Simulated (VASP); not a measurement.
## LaCr2Si2C: structure and properties in VASP

Aim: relax LaCr2Si2C, then compute properties on the relaxed cell. The steps: magnetic order: ferromagnetic, magnetic order: antiferromagnetic within the cell, magnetic order: antiferromagnetic, q = (0, 0, 1/2), magnetic order: antiferromagnetic, q = (1/2, 1/2, 1/2), magnetic order: antiferromagnetic, q = (1/2, 1/2, 0), the orders side by side, relaxing cell and atoms (rev-vdW-DF2 + U), second relaxation, density, ELF and potential (rev-vdW-DF2 + U), band structure (rev-vdW-DF2 + U), density of states (rev-vdW-DF2 + U), volume scan with rev-vdW-DF2 + U and fit for rev-vdW-DF2 + U. The start is a computed cell from the Materials Project.

Main program and level: VASP 6.6.1; rev-vdW-DF2, DFT+U (Cr d 4 eV), spin-polarised from a ferromagnetic start; plane waves and PAW (La, Cr_pv, Si, C), in the first sound run; inputs show where later runs differ.

### Step 1. The starting structure

The structure is tetragonal, space group P4/mmm (No. 123). The conventional cell has a = 4.021 Å, b = 4.021 Å, c = 5.559 Å, α = 90.00°, β = 90.00°, γ = 90.00°. Nearest to La lie 2 C at 2.78 Å and 8 Si at 3.11 Å. Nearest to Cr lie 2 C at 2.01 Å and 4 Si at 2.53 Å. Nearest to Si lie 2 Si at 2.50 to 3.06 Å and 4 Cr at 2.53 Å and 4 La at 3.11 Å. Nearest to C lie 4 Cr at 2.01 Å and 2 La at 2.78 Å. Farther neighbours are not listed.

Coordinates:

```cif
data_structure
_symmetry_space_group_name_H-M 'P4/mmm'
_symmetry_Int_Tables_number 123
_cell_length_a 4.0207
_cell_length_b 4.0207
_cell_length_c 5.5590
_cell_angle_alpha 90.000
_cell_angle_beta 90.000
_cell_angle_gamma 90.000
_cell_volume 89.87
loop_
_atom_site_label
_atom_site_type_symbol
_atom_site_symmetry_multiplicity
_atom_site_Wyckoff_symbol
_atom_site_fract_x
_atom_site_fract_y
_atom_site_fract_z
_atom_site_occupancy
La1 La 1 a 0.00000 0.00000 0.00000 1
Cr1 Cr 2 e 0.00000 0.50000 0.50000 1
Si1 Si 2 h 0.50000 0.50000 0.77530 1
C1 C 1 b 0.00000 0.00000 0.50000 1
```

### Step 2. Magnetic order: ferromagnetic

The properties of a magnet depend on its order, so a few collinear patterns are compared first on the cell as listed, beginning with all moments parallel. rev-vdW-DF2 revises the exchange of vdW-DF2 for solids. LUSE_VDW switches on a nonlocal correlation term for dispersion. A Hubbard U penalises fractional filling of the localised shell, which semilocal functionals favour.

The input, INCAR:

```
SYSTEM = LaCr2Si2C
PREC = Accurate
ENCUT = 520
EDIFF = 1E-06
NELM = 150
ISMEAR = 0
SIGMA = 0.05
LREAL = .FALSE.
ALGO = Normal
GGA = MK
AGGAC = 0
LUSE_VDW = .TRUE.
PARAM1 = 0.1234
PARAM2 = 0.711357
ZAB_VDW = -1.8867
LASPH = .TRUE.
NBANDS = 36
ISPIN = 2
MAGMOM = 0 3 3 0 0 0
LDAU = .TRUE.
LDAUTYPE = 2
LDAUL = -1 2 -1 -1
LDAUU = 0 4 0 0
LDAUJ = 0 0 0 0
LDAUPRINT = 1
LMAXMIX = 6
AMIX = 0.2
BMIX = 1E-04
AMIX_MAG = 0.8
BMIX_MAG = 1E-04
LORBIT = 11
LWAVE = .FALSE.
LCHARG = .FALSE.
KPAR = 8
ISIF = 2
```

The input, POSCAR:

```
LaCr2Si2C
1.0
    4.0207253300      0.0000000000      0.0000000000
    0.0000000000      4.0207253300      0.0000000000
    0.0000000000      0.0000000000      5.5590229800
La Cr Si C
1 2 2 1
Direct
    0.0000000000      0.0000000000      0.0000000000
    0.0000000000      0.5000000000      0.5000000000
    0.5000000000      0.0000000000      0.5000000000
    0.5000000000      0.5000000000      0.7753029900
    0.5000000000      0.5000000000      0.2246970100
    0.0000000000      0.0000000000      0.5000000000
```

The input, KPOINTS:

```
Automatic mesh
0
Gamma
6 6 4
0 0 0
```

The projector-augmented-wave data sets are La, Cr_pv, Si and C (PBE family, release 64).

The run is started by

```console
$ mpirun -np 8 vasp_std
```

Output:

```text
[banner, memory and clock lines left out]
running    8 mpi-ranks, on    1 nodes
 distrk:  each k-point on    1 cores,    8 groups
 distr:  one band on    1 cores,    1 groups

 POSCAR found type information on POSCAR LaCrSiC
 POSCAR found :  4 types and       6 ions
|                                                                             |
|           W    W    AA    RRRRR   N    N  II  N    N   GGGG   !!!           |
|           W    W   A  A   R    R  NN   N  II  NN   N  G    G  !!!           |
|           W    W  A    A  R    R  N N  N  II  N N  N  G       !!!           |
|           W WW W  AAAAAA  RRRRR   N  N N  II  N  N N  G  GGG   !            |
|           WW  WW  A    A  R   R   N   NN  II  N   NN  G    G                |
|           W    W  A    A  R    R  N    N  II  N    N   GGGG   !!!           |
|                                                                             |
|     For optimal performance we recommend to set                             |
|       NCORE = 2 up to number-of-cores-per-socket                            |
|     NCORE specifies how many cores store one orbital (NPAR=cpu/NCORE).      |
|     This setting can greatly improve the performance of VASP for DFT.       |
|     The default, NCORE=1 might be grossly inefficient on modern             |
|     multi-core architectures or massively parallel machines. Do your        |
|     Unfortunately you need to use the default for GW and RPA                |
|     calculations (for HF NCORE is supported but not extensively tested      |
|     yet).                                                                   |
|                                                                             |

|                                                                             |
|               ----> ADVICE to this user running VASP <----                  |
|                                                                             |
|     You have switched on vdW-DFT.                                           |
|     This routine was written and supplied by Jiri Klimes. We recommend      |
|     that you carefully read and cite the following publications:            |
|       J. Klimes, D.R. Bowler, A. Michelides                                 |
|          J. Phys.: Cond Matt. 22 022201 (2010)                              |
|       J. Klimes, D.R. Bowler, A. Michelides                                 |
|          Phys. Rev. B. 83, 195131 (2011)                                    |
|     and references therein.                                                 |
|                                                                             |

|                                                                             |
|               ----> ADVICE to this user running VASP <----                  |
|                                                                             |
|     You enforced a specific xc type in the INCAR file but a different       |
|     [... a line on the potential file left out ...]
|     I HOPE YOU KNOW WHAT YOU ARE DOING!                                     |
|                                                                             |

 LDA part: xc-table for (Slater+PW92), standard interpolation
 POSCAR, INCAR and KPOINTS ok, starting setup
 FFT: planning ... GRIDC
 FFT: planning ... GRID_SOFT
 FFT: planning ... GRID
 WAVECAR not read
 entering main loop
       N       E                     dE             d eps       ncg     rms          rms(c)
DAV:   1     0.459764012264E+03    0.45976E+03   -0.21779E+04  5428   0.178E+03
DAV:   2     0.319109415533E+02   -0.42785E+03   -0.39054E+03  4496   0.393E+02
DAV:   3    -0.315380423770E+02   -0.63449E+02   -0.58699E+02  5532   0.139E+02
DAV:   4    -0.363561632904E+02   -0.48181E+01   -0.46092E+01  7664   0.387E+01
DAV:   5    -0.365698174674E+02   -0.21365E+00   -0.21030E+00  6728   0.663E+00    0.330E+01
DAV:   6    -0.317931552563E+02    0.47767E+01   -0.91011E+01  6824   0.552E+01    0.203E+01
DAV:   7    -0.282256722714E+02    0.35675E+01   -0.33059E+01  6748   0.354E+01    0.960E+00
DAV:   8    -0.286656848452E+02   -0.44001E+00   -0.34997E+00  7144   0.967E+00    0.648E+00
DAV:   9    -0.288804031903E+02   -0.21472E+00   -0.13394E+00  6808   0.650E+00    0.369E+00
DAV:  10    -0.289045191033E+02   -0.24116E-01   -0.32355E-01  6884   0.332E+00    0.245E+00
DAV:  11    -0.289063048774E+02   -0.17858E-02   -0.10125E-01  6464   0.170E+00    0.113E+00
DAV:  12    -0.289254385093E+02   -0.19134E-01   -0.60771E-02  6420   0.157E+00    0.385E-01
DAV:  13    -0.289275097625E+02   -0.20713E-02   -0.88557E-03  7496   0.539E-01    0.331E-01
DAV:  14    -0.289279746310E+02   -0.46487E-03   -0.16812E-03  6152   0.188E-01    0.226E-01
DAV:  15    -0.289286238371E+02   -0.64921E-03   -0.12494E-03  6648   0.142E-01    0.115E-01
DAV:  16    -0.289290294675E+02   -0.40563E-03   -0.46839E-04  6080   0.947E-02    0.492E-02
DAV:  17    -0.289290655835E+02   -0.36116E-04   -0.78459E-05  6232   0.474E-02    0.271E-02
DAV:  18    -0.289290869526E+02   -0.21369E-04   -0.23726E-05  5860   0.229E-02    0.173E-02
DAV:  19    -0.289290970872E+02   -0.10135E-04   -0.12928E-05  5648   0.182E-02    0.921E-03
DAV:  20    -0.289290990947E+02   -0.20075E-05   -0.43582E-06  5276   0.114E-02    0.338E-03
DAV:  21    -0.289290989840E+02    0.11067E-06   -0.36591E-07  2924   0.596E-03
   1 F= -.28929099E+02 E0= -.28928327E+02  d E =-.154439E-02  mag=     4.5182
```

Run time: 3.5 min. Hardware: 8 MPI ranks of AMD EPYC 7R43, shared host; peak memory 4.4 GiB; 27 min of CPU time.

Lines that name or quote the potential files are left out of all logs, and their timing lines are given in words.

(Continued in part 2 of 14.)

[Lines on the potential files, build, host, timing and source positions are cut from VASP's logs without a mark.]

[Logs are printed without paths, hosts, clocks, repeated set-up lines and the standing remarks that a program may print on its own settings, such as how far it seeks lower states.]

[Hosts, paths, dates, database ids (printed as entryN), source tags and the programs' standing remarks are cut or masked in the printed files.]

[A measured line is paired with the nearest computed mode of its activity, which favours agreement.]

[In band tables of VASP the shares of atoms and orbitals are scaled to a sum of 1 inside the atoms' spheres.]
